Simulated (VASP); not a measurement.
# NaB3 under several levels and settings

Aim: see what NaB3 gives as the level of theory, the job and the settings change. The steps: rough relaxation of the start cell, second relaxation, reference run, band structure (r2SCAN0), total energy, forces and stress (PBEsol, through ASE), relaxing cell and atoms (BLYP, atoms displaced, through ASE), volume scan with SCAN, fit for SCAN and full relaxation (PBE + TS, cell strained, through ASE), changed input. The cell is generated by rule, not measured, and may not be a known phase.

Method: PBE; plane waves and PAW (Na_pv, B), in the first sound run; inputs show where later runs differ, in VASP 6.6.1.

### 1. Starting point

Before any relaxation, the start is as follows. The structure is trigonal, space group P3m1 (No. 156). The conventional cell has a = 3.320 Å, b = 3.320 Å, c = 4.369 Å, α = 90.00°, β = 90.00°, γ = 120.00°. Nearest to Na lie 3 B at 2.07 Å. Nearest to B lie 4 B at 1.32 to 2.00 Å and 1 Na at 2.07 Å. Farther neighbours are not listed.

### 2. Rough relaxation of the start cell

The start is only an estimate, so a cheap relaxation brings it near a minimum before any careful run. PBE, the usual starting point, adds the gradient of the density.

The input, INCAR:

```
SYSTEM = NaB3
PREC = Normal
ENCUT = 420
EDIFF = 1E-05
NELM = 60
ISMEAR = -1
SIGMA = 0.05
LREAL = .FALSE.
ALGO = Fast
GGA = PE
NBANDS = 14
LORBIT = 11
LWAVE = .FALSE.
LCHARG = .FALSE.
KPAR = 2
IBRION = 2
NSW = 40
ISIF = 3
EDIFFG = -0.04
```

The input, POSCAR:

```
NaB3
1.0
    3.3197615900      0.0000000000      0.0000000000
   -1.6598808000      2.8749978700      0.0000000000
    0.0000000000      0.0000000000      4.3692460100
Na B
1 3
Direct
    0.0000000000      0.0000000000      0.8590876900
    0.7995649300      0.2004350700      0.4654692900
    0.7995649300      0.5991298700      0.4654692900
    0.4008701300      0.2004350700      0.4654692900
```

The input, KPOINTS:

```
Automatic mesh
0
Gamma
6 6 4
0 0 0
```

Potentials, in the order of the species: Na_pv and B (PBE family, release 64).

The run is started by

```
$ mpirun -np 2 vasp_std
```

Numbers of over 12 decimals in the logs are rounded to 6 here.

Output:

```text
[banner, memory and clock lines left out]
running    2 mpi-ranks, on    1 nodes
 distrk:  each k-point on    1 cores,    2 groups
 distr:  one band on    1 cores,    1 groups

 POSCAR found type information on POSCAR NaB
 POSCAR found :  2 types and       4 ions
 LDA part: xc-table for (Slater+PW92), standard interpolation
 POSCAR, INCAR and KPOINTS ok, starting setup
 FFT: planning ... GRIDC
 FFT: planning ... GRID_SOFT
 FFT: planning ... GRID
 WAVECAR not read
 entering main loop
       N       E                     dE             d eps       ncg     rms          rms(c)
DAV:   1     0.833557207505E+02    0.83356E+02   -0.68744E+03   672   0.118E+03
DAV:   2    -0.162550987556E+02   -0.99611E+02   -0.89236E+02   774   0.276E+02
DAV:   3    -0.215989166816E+02   -0.53438E+01   -0.52642E+01   846   0.649E+01
DAV:   4    -0.216681209127E+02   -0.69204E-01   -0.69181E-01   720   0.774E+00
DAV:   5    -0.216692011131E+02   -0.10802E-02   -0.10802E-02   878   0.960E-01    0.116E+01
RMM:   6    -0.147771253585E+02    0.68921E+01   -0.58405E+00   672   0.127E+01    0.528E+00
RMM:   7    -0.134637588315E+02    0.13134E+01   -0.47739E+00   676   0.111E+01    0.165E+00
RMM:   8    -0.134439391378E+02    0.19820E-01   -0.30469E-01   675   0.385E+00    0.681E-01
RMM:   9    -0.134215117574E+02    0.22427E-01   -0.56530E-02   694   0.161E+00    0.169E-01
RMM:  10    -0.134225736478E+02   -0.10619E-02   -0.22404E-02   723   0.103E+00    0.146E-01
RMM:  11    -0.134219051690E+02    0.66848E-03   -0.20202E-03   743   0.432E-01    0.461E-02
RMM:  12    -0.134218691721E+02    0.35997E-04   -0.70346E-04   693   0.185E-01    0.140E-02
RMM:  13    -0.134218777509E+02   -0.85789E-05   -0.10725E-04   696   0.896E-02    0.483E-03
RMM:  14    -0.134218797552E+02   -0.20043E-05   -0.27738E-05   552   0.402E-02
   1 F= -.13421880E+02 E0= -.13418271E+02  d E =-.134219E+02
 curvature:   0.00 expect dE= 0.000E+00 dE for cont linesearch  0.000E+00
 trial: gam= 0.00000 g(F)=  0.484E+02 g(S)=  0.121E+02 ort = 0.000E+00 (trialstep = 0.100E+01)
 search vector abs. value=  0.605E+02
 bond charge predicted
       N       E                     dE             d eps       ncg     rms          rms(c)
DAV:   1     0.139469549269E+03    0.15289E+03   -0.30819E+03  1102   0.654E+02    0.921E+01
RMM:   2     0.144592150299E+03    0.51226E+01   -0.26097E+02   707   0.128E+02    0.689E+01
RMM:   3     0.101047636718E+03   -0.43545E+02   -0.20799E+02   750   0.105E+02    0.115E+02
RMM:   4     0.151563516618E+03    0.50516E+02   -0.50248E+01   688   0.503E+01    0.564E+01
RMM:   5     0.152559631351E+03    0.99611E+00   -0.69965E+00   713   0.226E+01    0.473E+01
RMM:   6     0.152367219498E+03   -0.19241E+00   -0.11505E+00   802   0.936E+00    0.456E+01
RMM:   7     0.155803491907E+03    0.34363E+01   -0.25119E+00   686   0.128E+01    0.323E+01
RMM:   8     0.155252833067E+03   -0.55066E+00   -0.92767E+00   742   0.206E+01    0.292E+01
RMM:   9     0.155226102630E+03   -0.26730E-01   -0.63892E-01   750   0.679E+00    0.290E+01
RMM:  10     0.152465479933E+03   -0.27606E+01   -0.98606E+00   858   0.269E+01    0.444E+01
RMM:  11     0.155893720531E+03    0.34282E+01   -0.14107E+00   677   0.101E+01    0.311E+01
RMM:  12     0.156805432086E+03    0.91171E+00   -0.20142E+00   728   0.101E+01    0.759E+00
RMM:  13     0.156829117122E+03    0.23685E-01   -0.16412E-01   692   0.441E+00    0.384E+00
RMM:  14     0.156664510879E+03   -0.16461E+00   -0.12709E-01   725   0.258E+00    0.103E+01
RMM:  15     0.156760741124E+03    0.96230E-01   -0.14994E-02   742   0.121E+00    0.870E+00
RMM:  16     0.156865648827E+03    0.10491E+00   -0.57464E-02   724   0.144E+00    0.107E+00
RMM:  17     0.156840344350E+03   -0.25304E-01   -0.12232E-02   715   0.821E-01    0.203E+00
RMM:  18     0.156818790199E+03   -0.21554E-01   -0.14661E-02   736   0.949E-01    0.462E+00
RMM:  19     0.156833897084E+03    0.15107E-01   -0.64963E-03   698   0.677E-01    0.172E+00
RMM:  20     0.156827117733E+03   -0.67794E-02   -0.19229E-03   728   0.518E-01    0.281E+00
RMM:  21     0.156832355910E+03    0.52382E-02   -0.43349E-03   720   0.430E-01    0.718E-01
RMM:  22     0.156831964328E+03   -0.39158E-03   -0.44266E-04   634   0.212E-01    0.764E-01
RMM:  23     0.156832515569E+03    0.55124E-03   -0.42906E-04   721   0.239E-01    0.570E-01
RMM:  24     0.156832844058E+03    0.32849E-03   -0.43429E-05   648   0.768E-02    0.555E-01
RMM:  25     0.156832788331E+03   -0.55727E-04   -0.64610E-05   636   0.538E-02    0.629E-01
RMM:  26     0.156832639539E+03   -0.14879E-03   -0.33588E-05   587   0.622E-02    0.516E-01
RMM:  27     0.156832720469E+03    0.80930E-04   -0.36371E-05   557   0.605E-02    0.480E-01
RMM:  28     0.156832709819E+03   -0.10650E-04   -0.21391E-04   787   0.157E-01    0.359E-01
RMM:  29     0.156832741395E+03    0.31576E-04   -0.22750E-04   770   0.161E-01    0.122E-01
RMM:  30     0.156832774193E+03    0.32798E-04   -0.52574E-05   608   0.762E-02    0.548E-02
RMM:  31     0.156832771691E+03   -0.25022E-05   -0.29148E-05   550   0.545E-02
   2 F= 0.15683277E+03 E0= 0.15684779E+03  d E =0.170255E+03
[... from here on, the cycles between the ionic steps are left out ...]
   3 F= -.17500738E+02 E0= -.17488999E+02  d E =-.407886E+01
   4 F= -.17516807E+02 E0= -.17504629E+02  d E =-.409493E+01
   5 F= -.17526084E+02 E0= -.17513984E+02  d E =-.410420E+01
   6 F= -.19228673E+02 E0= -.19214405E+02  d E =-.170259E+01
   7 F= -.19272980E+02 E0= -.19259230E+02  d E =-.174690E+01
   8 F= -.19371207E+02 E0= -.19357457E+02  d E =-.982267E-01
   9 F= -.19372736E+02 E0= -.19359023E+02  d E =-.997553E-01
  10 F= -.19381608E+02 E0= -.19367680E+02  d E =-.887228E-02
  11 F= -.19381860E+02 E0= -.19367851E+02  d E =-.912461E-02
  12 F= -.19387141E+02 E0= -.19372742E+02  d E =-.528054E-02
  13 F= -.19387713E+02 E0= -.19373163E+02  d E =-.585239E-02
  14 F= -.19387734E+02 E0= -.19373166E+02  d E =-.587379E-02
  15 F= -.19387749E+02 E0= -.19373146E+02  d E =-.588902E-02
  16 F= -.19387747E+02 E0= -.19373161E+02  d E =-.588648E-02
  17 F= -.19388047E+02 E0= -.19373472E+02  d E =-.299948E-03
 trial-energy change:   -0.000300  1 .order   -0.000244   -0.000957    0.000469
 step:   0.6196(harm=  0.5786)  dis= 0.00405  next Energy=   -19.388111 (dE=-0.365E-03)
 bond charge predicted
       N       E                     dE             d eps       ncg     rms          rms(c)
DAV:   1    -0.193881008647E+02   -0.54844E-04   -0.12070E-02   732   0.850E-01    0.331E-02
RMM:   2    -0.193880948381E+02    0.60266E-05   -0.24229E-04   675   0.132E-01    0.182E-02
RMM:   3    -0.193880907871E+02    0.40510E-05   -0.44316E-05   563   0.684E-02
  18 F= -.19388091E+02 E0= -.19373514E+02  d E =-.343965E-03
 curvature:  -0.47 expect dE=-0.539E-04 dE for cont linesearch -0.141E-04
 trial: gam= 0.05584 g(F)=  0.635E-04 g(S)=  0.517E-04 ort = 0.235E-03 (trialstep = 0.814E+00)
 search vector abs. value=  0.147E-03
 reached required accuracy - stopping structural energy minimisation
```

Wall time 46 s (2 MPI ranks of AMD EPYC 7R43, shared host); peak memory 0.2 GiB.

Lines that name or quote the potential files are left out of all logs, and their timing lines are given in words.

OUTCAR, selected parts (step 2):

```text
ion  position               nearest neighbor table
   1  0.000  0.000  0.859-   4 2.07   3 2.07   2 2.07
   2  0.800  0.200  0.465-   4 1.32   3 1.32   4 2.00   3 2.00   1 2.07
   3  0.800  0.599  0.465-   4 1.32   2 1.32   4 2.00   2 2.00   1 2.07
   4  0.401  0.200  0.465-   3 1.32   2 1.32   3 2.00   2 2.00   1 2.07

  LATTYP: Found a hexagonal cell.
 ALAT       =     3.3197615900
 C/A-ratio  =     1.3161324666

 Subroutine GETGRP returns: Found  6 space group operations
 (whereof  6 operations were pure point group operations)

The static configuration has the point symmetry C_3v.

 Found     24 irreducible k-points:

   k-points           NKPTS =     24   k-points in BZ     NKDIM =     24   number of bands    NBANDS=     14

   dimension x,y,z NGX =    18 NGY =   18 NGZ =   24
   dimension x,y,z NGXF=    36 NGYF=   36 NGZF=   48

   ENCUT  =  420.0 eV  30.87 Ry    5.56 a.u.   5.55  5.55  7.30*2*pi/ulx,y,z

   NELECT =      16.0000    total number of electrons

 k-points in reciprocal lattice and weights: Automatic mesh
   0.00000000  0.00000000  0.00000000       0.007
   0.16666667  0.00000000  0.00000000       0.042
   0.33333333  0.00000000  0.00000000       0.042
   0.50000000  0.00000000  0.00000000       0.021
   0.16666667  0.16666667  0.00000000       0.042
   0.33333333  0.16666667  0.00000000       0.083
   0.33333333  0.33333333  0.00000000       0.014
   0.00000000  0.00000000  0.25000000       0.014
   0.16666667  0.00000000  0.25000000       0.042
[...]
0.33333333  0.16666667  0.50000000       0.083
   0.33333333  0.33333333  0.50000000       0.014

 average (electrostatic) potential at core
       1 -47.5371       2 -29.0800       3 -29.0800       4 -29.0800

 E-fermi :   3.2632

 k-point     1 :       0.0000    0.0000    0.0000
  band No.  band energies     occupation
    ...
      5      -3.2320      2.00000
      6      -1.7031      2.00000
      7       2.2978      2.00000
      8       2.2978      2.00000
      9       2.8535      1.99945
     10       7.5106      0.00000
     11       7.5106      0.00000
     12      10.3183      0.00000
     13      10.3183      0.00000
     14      12.7223      0.00000

 k-point     2 :       0.1667    0.0000    0.0000
  band No.  band energies     occupation
    ...
      4      -9.1658      2.00000
      5      -3.6443      2.00000
      6      -1.2946      2.00000
      7       1.0932      2.00000
      8       2.0898      2.00000
      9       3.3398      0.35569
     10       8.1739      0.00000
     11       8.3063      0.00000
     12       8.6263      0.00000
     13       9.9077      0.00000
    ...

 k-point     3 :       0.3333    0.0000    0.0000
  band No.  band energies     occupation
    ...
      4      -8.2355      2.00000
      5      -4.8651      2.00000
      6      -0.3375      2.00000
      7      -0.1105      2.00000
      8       1.7476      2.00000
      9       4.6711      0.00000
     10       5.1761      0.00000
     11       9.2491      0.00000
     12       9.2960      0.00000
     13       9.7380      0.00000
    ...

  Total        0.0459519      0.0459519     -0.0078086     -0.0000000      0.0000000      0.0000000
  in kB        1.4658885      1.4658885     -0.2490995     -0.0000000      0.0000000      0.0000000
  external PRESSURE =       0.8942258 kB  Pullay stress =       0.0000000 kB

  energy-cutoff  :      420.00
  volume of cell :       50.22
      direct lattice vectors                 reciprocal lattice vectors
     3.422694444 -0.000000000  0.000000000     0.292167477  0.168682972  0.000000000
    -1.711347227  2.964140337 -0.000000000     0.000000000  0.337365943  0.000000000
    -0.000000000 -0.000000000  4.950465968    -0.000000000  0.000000000  0.202001187

 POSITION                                       TOTAL-FORCE (eV/Angst)
 -----------------------------------------------------------------------------------
     -0.00000     -0.00000      4.64659         0.000000     -0.000000      0.025645
      2.56585      0.49470      2.17305        -0.010469      0.006044     -0.008548
      1.71135      1.97475      2.17305         0.000000     -0.012089     -0.008548
      0.85684      0.49470      2.17305         0.010469      0.006044     -0.008548
 -----------------------------------------------------------------------------------
    total drift:                                0.000004     -0.000001      0.022304

  FREE ENERGIE OF THE ION-ELECTRON SYSTEM (eV)
  ---------------------------------------------------
  free  energy   TOTEN  =       -19.3880907871 eV

  energy  without entropy=      -19.3589377694  energy(sigma->0) =      -19.37351428

 reached required accuracy - stopping structural energy minimisation

 total charge
# of ion       s       p       d       tot
------------------------------------------
    1        0.075   5.991   0.000   6.066
    2        0.699   1.259   0.000   1.958
    3        0.699   1.259   0.000   1.958
    4        0.699   1.259   0.000   1.958
--------------------------------------------------
tot          2.173   9.769   0.000  11.942

[... 3 further parts left out ...]
```

CONTCAR:

```
NaB3
   1.00000000000000
     3.4226944441895868   -0.0000000001593555    0.0000000000000000
    -1.7113472273878301    2.9641403365670849   -0.0000000000000000
    -0.0000000000000000   -0.0000000000000000    4.9504659678672480
  Na              B
     1     3
Direct
     0.0000000000000000    0.0000000000000000    0.9386172940039812
     0.8331059388393247    0.1668940611260725    0.4389594219986753
     0.8331059387350889    0.6662118876090101    0.4389594219986753
     0.3337881124255928    0.1668940612649111    0.4389594219986753
```

The k-mesh is coarse for a metal. This relaxation is a rough one on cheap settings, only to bring the start near its minimum. After so large a change of volume the plane waves of the start cell no longer fit, so the final stress carries a basis-set error. The run keeps the 6 symmetry operations of its start, so it cannot find a distortion of lower symmetry.

Relaxation path:

```csv
step,energy less that of the first step (eV),largest force (eV/Å),pressure (GPa),volume (Å³)
1,0.0000,18.0257,65.66,41.70
2,170.2547,401.9784,318.71,72.70
3,-4.0789,7.3709,22.98,43.29
4,-4.0949,7.4382,23.01,43.24
5,-4.1042,7.4698,23.64,43.05
6,-5.8068,0.4557,-7.83,54.51
7,-5.8511,0.6389,-4.95,52.07
8,-5.9493,0.3927,0.98,49.54
9,-5.9509,0.3829,0.16,49.81
10,-5.9597,0.2453,0.55,49.76
11,-5.9600,0.2175,0.67,49.75
12,-5.9653,0.0877,0.39,50.01
13,-5.9658,0.0558,0.19,50.11
14,-5.9659,0.0608,0.31,50.12
15,-5.9659,0.0750,0.16,50.14
16,-5.9659,0.0718,0.14,50.13
17,-5.9662,0.0444,-0.10,50.26
18,-5.9662,0.0256,0.09,50.22
```

```csv
cell as run,before,after,change
a (Å),3.320,3.423,+3.1 %
b (Å),3.320,3.423,+3.1 %
c (Å),4.369,4.950,+13.3 %
volume (Å³/atom),10.43,12.56,+20.4 %
```

The atoms that moved most (Å, as changes of fractional coordinates times the final cell):

```csv
atom,dx,dy,dz,length
Na1,0.000,0.000,0.394,0.394
B2,0.172,-0.099,-0.131,0.238
B3,0.000,0.199,-0.131,0.238
B4,-0.172,-0.099,-0.131,0.238
```

Final coordinates:

```
Na B
1.0
     3.42269    0.00000    0.00000
    -1.71135    2.96414    0.00000
     0.00000    0.00000    4.95047
Na B
1 3
Direct
  0.00000 0.00000 0.93862
  0.83311 0.16689 0.43896
  0.83311 0.66621 0.43896
  0.33379 0.16689 0.43896
```

Numbers from this step:

```yaml
electrons: 16
bands: 14
irreducible_k_points: 24
symmetry_operations: 6
free_energy_toten: -19.39 eV
energy_at_zero_smearing: -19.37 eV
fermi_energy: 3.263 eV
pressure: 0.08942 GPa
metallic: yes
scf_cycles_over_all_ionic_steps: 130
```

It ends with a largest force of 0.026 eV/Å and a pressure of 0.09 GPa.

(Continued in part 2 of 6.)

[Lines on the potential files, build, host, timing and source positions are cut from VASP's logs without a mark.]

[Logs are printed without paths, hosts, clocks, repeated set-up lines and the standing remarks that a program may print on its own settings, such as how far it seeks lower states.]

[Hosts, paths, dates, database ids (printed as entryN), source tags and the programs' standing remarks are cut or masked in the printed files.]

[A measured line is paired with the nearest computed mode of its activity, which favours agreement.]

[In band tables of VASP the shares of atoms and orbitals are scaled to a sum of 1 inside the atoms' spheres.]
